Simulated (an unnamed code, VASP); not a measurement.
# Cross-check of MoSeS (twisted Janus MoSSe bilayer, 87.80 deg) between VASP and the unnamed code, part 2 of 2

One calculation is typed for both programs; each brings its own data sets. How far apart do they land? The cell is taken from a series of runs on this material, whose earlier steps may have relaxed, scaled, displaced or heated it; both programs get it as it stands.

VASP 6.6.1 and the unnamed code.

So far: The structure; the unnamed code: single point, PBE.

### Step 3. VASP: single point, PBE

Level of this step: PBE, no spin polarisation; plane waves and PAW (Mo_sv, S, Se) (VASP).

The same cell, functional, mesh and smearing now go to VASP, with its own data sets.

Lines of VASP's logs that name or quote its potential files are left out.

Input file INCAR:

```
SYSTEM = MoSeS
PREC = Accurate
ENCUT = 400
EDIFF = 1E-06
NELM = 120
ISMEAR = -1
SIGMA = 0.05
LREAL = Auto
ALGO = Normal
GGA = PE
NBANDS = 392
LASPH = .TRUE.
LORBIT = 11
LWAVE = .FALSE.
LCHARG = .FALSE.
ISIF = 2
GGA_COMPAT = .FALSE.
EFERMI = MIDGAP
NCORE = 2
```

Input file POSCAR:

```
MoSeS
1.0
   11.6099000000      0.0000000000      0.0000000000
   -5.8049500000     10.0544700000      0.0000000000
    0.0000000000      0.0000000000     21.6600000000
Mo S Se
26 26 26
Direct
    0.1284500000      0.1810500000      0.3563900000
    0.2027500000      0.4829100000      0.3553800000
    0.2835000000      0.7960600000      0.3567700000
    0.3581900000      0.1015800000      0.3555300000
    0.4330800000      0.4091900000      0.3555000000
    0.5130200000      0.7174800000      0.3575000000
    0.5880800000      0.0262400000      0.3549600000
    0.6670100000      0.3345200000      0.3546400000
    0.7470600000      0.6420500000      0.3532400000
    0.8225300000      0.9514900000      0.3543000000
    0.8965900000      0.2542600000      0.3543800000
    0.9726800000      0.5605700000      0.3539400000
    0.0523300000      0.8750800000      0.3553000000
    0.8361700000      0.8421600000      0.6530800000
    0.9159000000      0.6117800000      0.6525900000
    0.1494000000      0.9204700000      0.6536700000
    0.7613500000      0.0723400000      0.6517500000
    0.9954100000      0.3812500000      0.6504000000
    0.2251800000      0.6863400000      0.6536500000
    0.4577300000      0.9981200000      0.6519700000
    0.0690300000      0.1519100000      0.6512800000
    0.3005400000      0.4565900000      0.6515100000
    0.5288900000      0.7644400000      0.6524400000
    0.3796600000      0.2287300000      0.6557100000
    0.6105500000      0.5356900000      0.6502700000
    0.6873700000      0.3024600000      0.6533600000
    0.1802300000      0.0536500000      0.4272100000
    0.2529800000      0.3567800000      0.4258600000
    0.3340400000      0.6648600000      0.4270700000
    0.4067100000      0.9741800000      0.4269200000
    0.4872800000      0.2809900000      0.4271500000
    0.5660000000      0.5888400000      0.4231100000
    0.6366000000      0.8950500000      0.4261300000
    0.7196800000      0.2014700000      0.4255500000
    0.7892600000      0.5111600000      0.4263700000
    0.8744400000      0.8219400000      0.4271900000
    0.9504000000      0.1300500000      0.4239800000
    0.0216900000      0.4350000000      0.4266000000
    0.1030800000      0.7425300000      0.4252500000
    0.7871300000      0.6607900000      0.7228900000
    0.8630300000      0.4266000000      0.7230800000
    0.0957900000      0.7381600000      0.7227900000
    0.7135000000      0.8954400000      0.7218200000
    0.9399000000      0.2025500000      0.7228700000
    0.1710600000      0.5134400000      0.7232600000
    0.4031400000      0.8195900000      0.7235400000
    0.0170100000      0.9706800000      0.7238800000
    0.2562500000      0.2819300000      0.7236400000
    0.4793400000      0.5846800000      0.7226200000
    0.3245400000      0.0475800000      0.7228800000
    0.5587500000      0.3564300000      0.7240400000
    0.6372000000      0.1240900000      0.7231700000
    0.1785900000      0.0569300000      0.2768900000
    0.2563100000      0.3605700000      0.2783300000
    0.3337900000      0.6666000000      0.2762000000
    0.4115300000      0.9744800000      0.2783100000
    0.4860700000      0.2811200000      0.2780100000
    0.5634900000      0.5899900000      0.2759800000
    0.6401400000      0.8967800000      0.2765800000
    0.7167100000      0.2048300000      0.2767400000
    0.7945500000      0.5103700000      0.2765900000
    0.8748600000      0.8212400000      0.2788300000
    0.9478300000      0.1275900000      0.2759900000
    0.0243400000      0.4393200000      0.2763300000
    0.1033000000      0.7425000000      0.2787700000
    0.7885300000      0.6637300000      0.5767000000
    0.8649400000      0.4359900000      0.5745400000
    0.0975300000      0.7364400000      0.5719900000
    0.7104800000      0.8928800000      0.5734500000
    0.9375600000      0.1968100000      0.5737900000
    0.1693900000      0.5082800000      0.5735700000
    0.4036300000      0.8163000000      0.5739800000
    0.0201600000      0.9685700000      0.5743800000
    0.2464400000      0.2769100000      0.5735200000
    0.4809400000      0.5877200000      0.5740600000
    0.3270900000      0.0482000000      0.5729300000
    0.5596200000      0.3547900000      0.5733900000
    0.6334400000      0.1229800000      0.5722600000
```

Input file KPOINTS:

```
Automatic mesh
0
Gamma
1 1 1
0 0 0
```

PAW data sets: Mo_sv, S and Se (PBE family, release 64).

Run with:

```bash
> mpirun -np 8 vasp_gam
```

Numbers of over 12 decimals in the logs are rounded to 6 here.

The program printed:

```text
[banner, memory and clock lines left out]
running    8 mpi-ranks, on    1 nodes
[...]
LDA part: xc-table for (Slater+PW92), standard interpolation
 POSCAR, INCAR and KPOINTS ok, starting setup
[...]
entering main loop
       N       E                     dE             d eps       ncg     rms          rms(c)
DAV:   1     0.684498938719E+04    0.68450E+04   -0.35976E+05   992   0.131E+03
DAV:   2     0.836132587887E+02   -0.67614E+04   -0.65526E+04  1024   0.365E+02
DAV:   3    -0.541132331641E+03   -0.62475E+03   -0.61482E+03   944   0.936E+01
DAV:   4    -0.573086417490E+03   -0.31954E+02   -0.31756E+02  1048   0.199E+01
[...]
DAV:  30    -0.542183460053E+03   -0.17206E-05   -0.10928E-07   480   0.408E-04    0.322E-04
DAV:  31    -0.542183461158E+03   -0.11048E-05   -0.87083E-08   488   0.289E-04    0.215E-04
DAV:  32    -0.542183461679E+03   -0.52168E-06   -0.72135E-08   472   0.257E-04
   1 F= -.54218346E+03 E0= -.54218344E+03  d E =-.442038E-04
```

Parts of OUTCAR (step 3):

```text
  FREE ENERGIE OF THE ION-ELECTRON SYSTEM (eV)
  ---------------------------------------------------
  free  energy   TOTEN  =      -542.1834616794 eV

  energy  without entropy=     -542.1834174756  energy(sigma->0) =     -542.18343958
```

This run has no spin polarisation, so a moment on Mo, if there is one, isn't seen.

### Step 4. Differences

Known differences besides the potentials themselves: the data sets hold 936 valence electrons in the unnamed code (on its default PAW (the set named soft_2) files) and 676 in VASP; the cutoff is 420 eV in the unnamed code and 400 eV in VASP (PREC = Accurate, projectors in real space). Total energies have different zeros and are not compared.

The two programs side by side:

```csv
quantity,unnamed code,VASP,difference
gap on the k mesh (eV),1.133,1.151,-0.019
```

Forces on 9 of the 78 atoms, those with the largest forces and the largest differences (eV/Å; atoms numbered as in POSCAR):

| atom | unnamed code x, y, z | VASP x, y, z |
| --- | --- | --- |
| Mo1 | -0.035, -0.178, -0.614 | -0.038, -0.177, -0.566 |
| Mo6 | -0.185, -0.044, -1.358 | -0.184, -0.043, -1.314 |
| Mo12 | -0.573, 0.529, 1.335 | -0.573, 0.530, 1.383 |
| Mo17 | 0.030, 0.095, 0.150 | 0.028, 0.094, 0.199 |
| Mo18 | -0.832, -0.235, 1.010 | -0.833, -0.238, 1.055 |
| Mo21 | 0.522, -0.413, 1.044 | 0.522, -0.414, 1.087 |
| Mo24 | 0.007, -0.165, -1.860 | 0.005, -0.165, -1.818 |
| Mo25 | -0.521, -0.530, 1.428 | -0.523, -0.532, 1.475 |
| Se66 | 0.142, 0.253, -1.245 | 0.143, 0.257, -1.293 |

The forces differ by 20 meV/Å r.m.s., which is 4.4 % of the r.m.s. force of 0.455 eV/Å (both taken over all components). A gap on the mesh is an upper bound, since the band edges may lie between its points. Where the cell holds vacuum, a pressure given here is an average over it and none of the material.

### Step 5. Summary of results

| Item | Value |
| --- | --- |
| r.m.s. force difference (single point, PBE) | 4.4 % of the r.m.s. force |

The r.m.s. force difference is 4.4 % of the r.m.s. force (single point, PBE), beyond the 3 % picked in this series as the mark of a large difference. The data sets hold unlike numbers of valence electrons (936 in the unnamed code and 676 in VASP), so part of the differences may come from the potentials. What causes the difference of the single point, PBE pair stays open here. Such differences can come from data sets, numerical settings and the points named under the comparisons, not from the functional's error against experiment.

[Lines on the potential files, build, host, timing and source positions are cut from VASP's logs without a mark.]

[Logs are printed without paths, hosts, clocks, repeated set-up lines and the standing remarks that a program may print on its own settings, such as how far it seeks lower states.]

[Hosts, paths, dates, database ids (printed as entryN), source tags and the programs' standing remarks are cut or masked in the printed files.]

[VASP runs that did not converge can be left out without a line of their own.]
